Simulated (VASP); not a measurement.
All values below come from PBEsol GGA, VASP's PBE PAW potentials (set 64) (plane waves; VASP).

VASP ran on this input.

**POSCAR**
```
Yb
1
    0.0000000000     2.6404427462     2.6404427462
    2.6404427462    -0.0000000000     2.6404427462
    2.6404427462     2.6404427462     0.0000000000
Yb
1
Direct
  0.0000000000   0.0000000000   0.0000000000
```

**KPOINTS**
```
Automatic mesh
0
Gamma
11 11 11
0 0 0
```

### INCAR
```
SYSTEM=Yb
PREC=Accurate; ENCUT=400; LREAL=.False.
LASPH=.True.
EDIFF=1E-6; NELM=100; ALGO=Normal
LMAXMIX=6
ISMEAR=1; SIGMA=0.1
GGA=PS
IBRION=2; NSW=60; ISIF=3
EDIFFG=-0.01
LWAVE=.False.; LCHARG=.False.
```

POTCAR, in this order: Yb_2 (PBE.64 set). Program: vasp_std.

The 4f electrons are frozen in the core of the lanthanide potential, so the 4f levels are missing from the bands. In divalent Yb the 4f shell is full and carries no moment.

### Question
Estimate the energy per atom (σ→0).

### Answer

| Item | Value |
|---|---|
| energy per atom (σ→0) | -1.753 eV/atom |

OSZICAR:
```
...
DAV:   4    -0.173969961083E+01   -0.57756E-04   -0.57756E-04  1272   0.159E-01
DAV:   5    -0.173969962444E+01   -0.13606E-07   -0.13609E-07  1152   0.260E-03    0.824E+00
DAV:   6    -0.174784636475E+01   -0.81467E-02   -0.88450E-04  1112   0.278E-01    0.494E+00
DAV:   7    -0.175267246788E+01   -0.48261E-02   -0.21415E-03  1096   0.434E-01    0.383E-02
DAV:   8    -0.175265244516E+01    0.20023E-04   -0.45776E-05  1040   0.672E-02    0.175E-02
DAV:   9    -0.175265135269E+01    0.10925E-05   -0.70889E-06  1224   0.246E-02    0.310E-03
DAV:  10    -0.175265080643E+01    0.54625E-06   -0.15864E-06   928   0.101E-02
   1 F= -.17526508E+01 E0= -.17529798E+01  d E =-.175265E+01
```

The compound is Yb in the fcc structure. It was relaxed first, which changed the volume by -11 %. The start is the result of an earlier pass.
